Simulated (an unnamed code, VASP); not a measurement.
# CaH2S2: VASP beside the unnamed code, part 2 of 3

One calculation is typed for both programs; each brings its own data sets. How far apart do they land? The cell is generated by rule, not measured, and may not be a known phase. The cell is taken from a series of runs on this material, whose earlier steps may have relaxed, scaled, displaced or heated it; both programs get it as it stands.

VASP 6.6.1 and the unnamed code.

So far: Starting point; the unnamed code: zone-centre phonons, PBE.

## 3. VASP: zone-centre phonons, PBE

Level of this step: PBE; plane waves and PAW (Ca_sv, H, S); invented cell (VASP).

The same cell, functional and mesh now go to VASP, with its own data sets.

Lines of VASP's logs that name or quote its potential files are left out.

Input file INCAR:

```
SYSTEM = CaH2S2
PREC = Accurate
ENCUT = 500
EDIFF = 1E-08
NELM = 120
ISMEAR = 0
SIGMA = 0.01
LREAL = .FALSE.
ALGO = Normal
GGA = PE
NBANDS = 18
LORBIT = 11
LWAVE = .FALSE.
LCHARG = .FALSE.
ISIF = 2
IBRION = 8
LEPSILON = .TRUE.
LASPH = .TRUE.
GGA_COMPAT = .FALSE.
EFERMI = MIDGAP
KPAR = 2
```

Input file POSCAR:

```
CaH2S2
1.0
    4.4020978823      0.0000000000      0.0000000000
   -2.2010489382      3.8123285977      0.0000000000
    0.0000000000      0.0000000000      6.1753516700
Ca H S
1 2 2
Direct
    0.0000000000      0.0000000000      0.0000000000
    0.3333333333      0.6666666667      0.5675188658
    0.6666666667      0.3333333333      0.4324811342
    0.3333333333      0.6666666667      0.7862096962
    0.6666666667      0.3333333333      0.2137903038
```

Input file KPOINTS:

```
Automatic mesh
0
Gamma
6 6 4
0 0 0
```

PAW data sets: Ca_sv, H and S (PBE family, release 64).

The run is started by

```
$ mpirun -np 2 vasp_std
```

Output:

```text
[banner, memory and clock lines left out]
running    2 mpi-ranks, on    1 nodes
 distrk:  each k-point on    1 cores,    2 groups
 distr:  one band on    1 cores,    1 groups

 POSCAR found type information on POSCAR CaH S
 POSCAR found :  3 types and       5 ions
 LDA part: xc-table for (Slater+PW92), standard interpolation
 POSCAR, INCAR and KPOINTS ok, starting setup
 FFT: planning ... GRIDC
 FFT: planning ... GRID_SOFT
 FFT: planning ... GRID
 WAVECAR not read
 entering main loop
       N       E                     dE             d eps       ncg     rms          rms(c)
DAV:   1     0.158184703223E+03    0.15818E+03   -0.10527E+04   864   0.113E+03
DAV:   2    -0.122920892290E+02   -0.17048E+03   -0.16733E+03  1116   0.262E+02
DAV:   3    -0.217466201471E+02   -0.94545E+01   -0.94300E+01  1208   0.620E+01
DAV:   4    -0.222649460117E+02   -0.51833E+00   -0.51811E+00  1604   0.109E+01
DAV:   5    -0.222687365262E+02   -0.37905E-02   -0.37903E-02  1246   0.106E+00    0.992E+00
DAV:   6    -0.216421464601E+02    0.62659E+00   -0.11537E+00   970   0.423E+00    0.685E+00
DAV:   7    -0.215201146534E+02    0.12203E+00   -0.60938E-01  1108   0.357E+00    0.216E+00
DAV:   8    -0.215214275816E+02   -0.13129E-02   -0.62138E-02  1170   0.128E+00    0.201E-01
DAV:   9    -0.215229089843E+02   -0.14814E-02   -0.27148E-03  1180   0.379E-01    0.130E-01
DAV:  10    -0.215241535182E+02   -0.12445E-02   -0.11181E-03  1114   0.197E-01    0.345E-02
DAV:  11    -0.215243413900E+02   -0.18787E-03   -0.17209E-04  1190   0.779E-02    0.209E-02
DAV:  12    -0.215243687967E+02   -0.27407E-04   -0.26502E-05  1034   0.308E-02    0.870E-03
DAV:  13    -0.215243751643E+02   -0.63676E-05   -0.79855E-06  1126   0.144E-02    0.313E-03
DAV:  14    -0.215243758509E+02   -0.68657E-06   -0.16795E-06  1028   0.706E-03    0.213E-03
DAV:  15    -0.215243759421E+02   -0.91243E-07   -0.44941E-08  1308   0.136E-03    0.808E-04
DAV:  16    -0.215243759982E+02   -0.56127E-07   -0.37673E-08   950   0.101E-03    0.244E-04
DAV:  17    -0.215243760042E+02   -0.59927E-08   -0.15847E-09   988   0.272E-04
   1 F= -.21524376E+02 E0= -.21524376E+02  d E =0.000000E+00
 Linear response reoptimize wavefunctions to high precision
DAV:   1    -0.215243760126E+02   -0.83908E-08   -0.51761E-10   828   0.160E-04
DAV:   2    -0.215243760125E+02    0.69122E-10   -0.10046E-10   586   0.553E-05
 Linear response G [H, r] |phi>, progress :
  Direction:   1
       N       E                     dE             d eps       ncg     rms
RMM:   1    -0.880619556654E+02   -0.88062E+02    0.59717E+02  1689   0.151E+02
RMM:   2    -0.822293333362E+02    0.58326E+01   -0.33364E+01  1675   0.323E+01
RMM:   3    -0.834737430958E+02   -0.12444E+01   -0.73351E+00  2060   0.101E+01
RMM:   4    -0.836942726283E+02   -0.22053E+00   -0.20136E+00  2134   0.395E+00
RMM:   5    -0.837381716862E+02   -0.43899E-01   -0.29042E-01  2124   0.153E+00
RMM:   6    -0.837459180233E+02   -0.77463E-02   -0.54073E-02  2196   0.687E-01
RMM:   7    -0.837479655233E+02   -0.20475E-02    0.83544E-03  2202   0.295E-01
RMM:   8    -0.837485159750E+02   -0.55045E-03    0.17469E-02  2294   0.142E-01
RMM:   9    -0.837485979715E+02   -0.81996E-04    0.17145E-02  2233   0.675E-02
RMM:  10    -0.837487576931E+02   -0.15972E-03    0.15839E-02  2248   0.376E-02
RMM:  11    -0.837488737383E+02   -0.11605E-03    0.13284E-02  2202   0.240E-02
RMM:  12    -0.837487527156E+02    0.12102E-03    0.13136E-02  2177   0.174E-02
RMM:  13    -0.837486988832E+02    0.53832E-04    0.13217E-02  2125   0.141E-02
RMM:  14    -0.837486948925E+02    0.39907E-05    0.13230E-02  2102   0.126E-02
RMM:  15    -0.837486928022E+02    0.20902E-05    0.13514E-02  2080   0.119E-02
RMM:  16    -0.837486957980E+02   -0.29958E-05    0.13646E-02  2050   0.114E-02
RMM:  17    -0.837486845241E+02    0.11274E-04    0.13325E-02  2030   0.112E-02
RMM:  18    -0.837487102537E+02   -0.25730E-04    0.13413E-02  2008   0.111E-02
 Linear response G [H, r] |phi>, progress :
  Direction:   2
       N       E                     dE             d eps       ncg     rms
RMM:   1    -0.884834795694E+02   -0.88483E+02    0.59482E+02  1742   0.151E+02
RMM:   2    -0.828716777328E+02    0.56118E+01   -0.33582E+01  1664   0.317E+01
RMM:   3    -0.841089389387E+02   -0.12373E+01   -0.72451E+00  2049   0.103E+01
RMM:   4    -0.843364098851E+02   -0.22747E+00   -0.22479E+00  2178   0.401E+00
RMM:   5    -0.843805536148E+02   -0.44144E-01   -0.31770E-01  2162   0.153E+00
RMM:   6    -0.843884159677E+02   -0.78624E-02   -0.61118E-02  2210   0.652E-01
RMM:   7    -0.843901606174E+02   -0.17446E-02   -0.10978E-02  2235   0.283E-01
RMM:   8    -0.843904888254E+02   -0.32821E-03    0.83144E-04  2329   0.135E-01
RMM:   9    -0.843905354645E+02   -0.46639E-04   -0.65737E-03  2246   0.662E-02
RMM:  10    -0.843905380305E+02   -0.25659E-05    0.24977E-03  2288   0.368E-02
RMM:  11    -0.843905549813E+02   -0.16951E-04   -0.39711E-03  2196   0.235E-02
[...]
RMM:  22    -0.415528383753E+00   -0.19389E-06   -0.16333E-06  4351   0.131E-03    0.449E-05
RMM:  23    -0.415528384484E+00   -0.73167E-09   -0.21966E-06  4315   0.118E-03    0.504E-05
RMM:  24    -0.415528483186E+00   -0.98701E-07   -0.14358E-06  4332   0.108E-03    0.503E-05
RMM:  25    -0.415528521747E+00   -0.38561E-07   -0.14988E-06  4387   0.983E-04    0.555E-05
[...]
RMM:  10    -0.158118781910E-01   -0.15688E-06    0.21519E-07  7221   0.316E-04    0.254E-05
RMM:  11    -0.158119137889E-01   -0.35598E-07   -0.63532E-09  7053   0.183E-04    0.277E-05
RMM:  12    -0.158118914597E-01    0.22329E-07    0.63096E-08  7102   0.130E-04    0.586E-06
RMM:  13    -0.158119045771E-01   -0.13117E-07   -0.60073E-09  7287   0.985E-05    0.366E-06
RMM:  14    -0.158118990832E-01    0.54938E-08    0.14852E-08  7239   0.849E-05    0.121E-06
 first order change of Fermi-energy   0.56686E-02
 force on displaced ion       2 direction 1 :  -0.526  -0.000   0.000
 Born effective charge ion    2 direction 1 :   0.054  -0.000  -0.000
 Linear response progress:
  Degree of freedom:   4/  6
       N       E                     dE             d eps       ncg     rms          rms(c)
RMM:   1    -0.213982509067E-01   -0.21398E-01   -0.64351E-03  2147   0.684E-01
RMM:   2    -0.171736361894E-01    0.42246E-02   -0.17211E-03  1639   0.193E-01    0.309E-01
RMM:   3    -0.171806549506E-01   -0.70188E-05   -0.65525E-04  1572   0.100E-01    0.167E-01
RMM:   4    -0.176155160741E-01   -0.43486E-03   -0.44992E-04  1681   0.813E-02    0.513E-02
RMM:   5    -0.177309802235E-01   -0.11546E-03   -0.20321E-05  1661   0.273E-02    0.883E-03
RMM:   6    -0.177070270238E-01    0.23953E-04   -0.45176E-06  1904   0.108E-02    0.401E-03
RMM:   7    -0.177093670456E-01   -0.23400E-05   -0.68162E-07  1875   0.465E-03    0.694E-04
RMM:   8    -0.177067115735E-01    0.26555E-05    0.61671E-07  2095   0.186E-03    0.446E-04
RMM:   9    -0.177064222698E-01    0.28930E-06   -0.20888E-07  1935   0.890E-04    0.342E-04
RMM:  10    -0.177062390020E-01    0.18327E-06   -0.14417E-06  2019   0.518E-04    0.126E-04
RMM:  11    -0.177063690190E-01   -0.13002E-06   -0.27378E-06  2123   0.256E-04    0.596E-05
RMM:  12    -0.177063057874E-01    0.63232E-07    0.14806E-06  2193   0.130E-04    0.173E-05
RMM:  13    -0.177062941231E-01    0.11664E-07    0.14676E-06  2115   0.813E-05    0.674E-06
RMM:  14    -0.177062930082E-01    0.11148E-08   -0.25462E-07  2148   0.602E-05    0.716E-06
RMM:  15    -0.177062999875E-01   -0.69793E-08    0.72491E-07  2113   0.514E-05    0.154E-06
RMM:  16    -0.177063012524E-01   -0.12649E-08   -0.35154E-07  2062   0.475E-05    0.708E-07
RMM:  17    -0.177062991164E-01    0.21360E-08    0.35153E-07  1976   0.457E-05    0.494E-07
RMM:  18    -0.177062987355E-01    0.38091E-09    0.87468E-08  1859   0.450E-05    0.153E-07
 first order change of Fermi-energy   0.11960E+00
 force on displaced ion       2 direction 3 :  -0.000   0.000 -24.374
 Born effective charge ion    2 direction 3 :   0.000   0.000   0.146
 Linear response progress:
  Degree of freedom:   5/  6
       N       E                     dE             d eps       ncg     rms          rms(c)
RMM:   1    -0.117166433954E+00   -0.11717E+00   -0.41649E-02  6427   0.170E+00
RMM:   2    -0.110467002278E+00    0.66994E-02   -0.11815E-02  5258   0.541E-01    0.962E-02
RMM:   3    -0.110847731969E+00   -0.38073E-03   -0.12412E-03  5858   0.159E-01    0.675E-02
RMM:   4    -0.111313265344E+00   -0.46553E-03   -0.17847E-04  5990   0.532E-02    0.330E-02
RMM:   5    -0.111632025635E+00   -0.31876E-03   -0.59922E-05  6106   0.325E-02    0.111E-02
RMM:   6    -0.111534268836E+00    0.97757E-04   -0.20180E-05  6170   0.168E-02    0.606E-03
RMM:   7    -0.111594050991E+00   -0.59782E-04   -0.13043E-05  6748   0.893E-03    0.885E-04
RMM:   8    -0.111597113384E+00   -0.30624E-05    0.21441E-05  7145   0.406E-03    0.167E-03
RMM:   9    -0.111602566617E+00   -0.54532E-05   -0.11241E-05  6852   0.200E-03    0.145E-04
RMM:  10    -0.111602158911E+00    0.40771E-06    0.97981E-06  7267   0.101E-03    0.275E-04
RMM:  11    -0.111602545028E+00   -0.38612E-06   -0.45633E-06  7233   0.592E-04    0.585E-05
RMM:  12    -0.111602703361E+00   -0.15833E-06    0.98606E-07  7285   0.407E-04    0.636E-05
RMM:  13    -0.111602797360E+00   -0.93999E-07   -0.74006E-07  7089   0.336E-04    0.257E-05
RMM:  14    -0.111602822157E+00   -0.24796E-07    0.24927E-07  7323   0.302E-04    0.181E-05
RMM:  15    -0.111602852790E+00   -0.30633E-07   -0.25063E-07  7080   0.289E-04    0.673E-06
RMM:  16    -0.111602864390E+00   -0.11600E-07    0.16679E-07  7124   0.283E-04    0.419E-06
RMM:  17    -0.111602865879E+00   -0.14897E-08   -0.16702E-08  6828   0.281E-04    0.271E-06
 first order change of Fermi-energy   0.18340E+00
 force on displaced ion       4 direction 1 :  -2.715  -0.001  -0.000
 Born effective charge ion    4 direction 1 :  -1.289  -0.000   0.000
 Linear response progress:
  Degree of freedom:   6/  6
       N       E                     dE             d eps       ncg     rms          rms(c)
RMM:   1    -0.126778586512E+00   -0.12678E+00    0.47428E-02  1948   0.190E+00
RMM:   2    -0.121533586121E+00    0.52450E-02   -0.98859E-03  1689   0.506E-01    0.348E-01
RMM:   3    -0.121756327695E+00   -0.22274E-03   -0.14819E-03  1597   0.167E-01    0.160E-01
RMM:   4    -0.122225934538E+00   -0.46961E-03   -0.64679E-04  1724   0.902E-02    0.371E-02
RMM:   5    -0.122078443888E+00    0.14749E-03   -0.56149E-05  1764   0.335E-02    0.117E-02
RMM:   6    -0.122090939806E+00   -0.12496E-04   -0.12207E-05  2045   0.121E-02    0.801E-03
RMM:   7    -0.122117866477E+00   -0.26927E-04   -0.18574E-06  1865   0.663E-03    0.199E-03
RMM:   8    -0.122122390790E+00   -0.45243E-05   -0.39625E-07  2077   0.307E-03    0.102E-03
RMM:   9    -0.122121654082E+00    0.73671E-06    0.12228E-06  2051   0.156E-03    0.384E-04
RMM:  10    -0.122122836163E+00   -0.11821E-05    0.12827E-06  2122   0.836E-04    0.143E-04
RMM:  11    -0.122122179466E+00    0.65670E-06   -0.13322E-06  2148   0.510E-04    0.479E-05
RMM:  12    -0.122122227317E+00   -0.47851E-07   -0.13126E-06  2236   0.347E-04    0.400E-05
RMM:  13    -0.122122186978E+00    0.40339E-07    0.40668E-07  2204   0.279E-04    0.990E-06
RMM:  14    -0.122122200008E+00   -0.13030E-07    0.41484E-08  2224   0.254E-04    0.599E-06
RMM:  15    -0.122122180973E+00    0.19035E-07   -0.40736E-08  2183   0.245E-04    0.272E-06
RMM:  16    -0.122122180556E+00    0.41684E-09   -0.20100E-07  2210   0.240E-04    0.147E-06
RMM:  17    -0.122122183761E+00   -0.32049E-08    0.19886E-08  2059   0.238E-04    0.122E-06
 first order change of Fermi-energy   0.58105E-01
 force on displaced ion       4 direction 3 :  -0.000  -0.000 -27.109
 Born effective charge ion    4 direction 3 :   0.000  -0.000  -0.964
 Born effective charges drift removed
 Linear response finished
```

(Part 2 of 3 ends here.)

[Lines on the potential files, build, host, timing and source positions are cut from VASP's logs without a mark.]

[Logs are printed without paths, hosts, clocks, repeated set-up lines and the standing remarks that a program may print on its own settings, such as how far it seeks lower states.]

[Hosts, paths, dates, database ids (printed as entryN), source tags and the programs' standing remarks are cut or masked in the printed files.]

[VASP runs that did not converge can be left out without a line of their own.]
